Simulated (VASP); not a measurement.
## NaHO (space group Cmcm): computed properties

All values below come from LDA (Ceperley-Alder, Perdew-Zunger), VASP's LDA PAW potentials (set 64) (plane waves; VASP).

For NaHO, the space group is Cmcm (63) and the cell is a = 3.333 Å, b = 10.422 Å, c = 3.282 Å, α = 90.00°, β = 90.00°, γ = 90.00°. The volume per atom comes out as 9.50 Å³/atom and the band gap (over mesh and band path) comes out as 3.14 eV. The smallest direct gap (over mesh and band path) is 3.14 eV and the band-edge character comes out as direct, Γ to Γ. The density comes out as 2.33 g/cm³. The mean ε∞ (DFPT) is 2.50. The mean ε∞ (independent particles) is 2.61, the mean static ε is 5.81 and the optical Γ-point spectrum is 487i, 58, 122, 248, 257, 260, 261, 266, 290, 325, 347, 684, 974, 3619, 3654 cm⁻¹.

```
CELL_PARAMETERS angstrom
      1.66627    -5.21092     0.00000
      1.66627     5.21092     0.00000
      0.00000     0.00000     3.28241
ATOMIC_POSITIONS crystal
  Na 0.34104 0.65896 0.25000
  Na 0.65896 0.34104 0.75000
  H  0.03207 0.96793 0.25000
  H  0.96793 0.03207 0.75000
  O  0.87392 0.12608 0.75000
  O  0.12608 0.87392 0.25000
```

The structure comes from a computed database's NaHO entry (Cmcm); how it stands against other phases isn't given here. It was relaxed first, which changed the volume by -7 %. Symmetry was kept, and the imaginary mode (487i cm⁻¹) shows that the relaxed structure is a saddle point, not a minimum: a distortion that the symmetry forbids lowers its energy. The static ε and the other values belong to this symmetry-held structure, not to a minimum of the static LDA energy. That alone doesn't rule the phase out at room temperature, where thermal motion can average over such distortions.
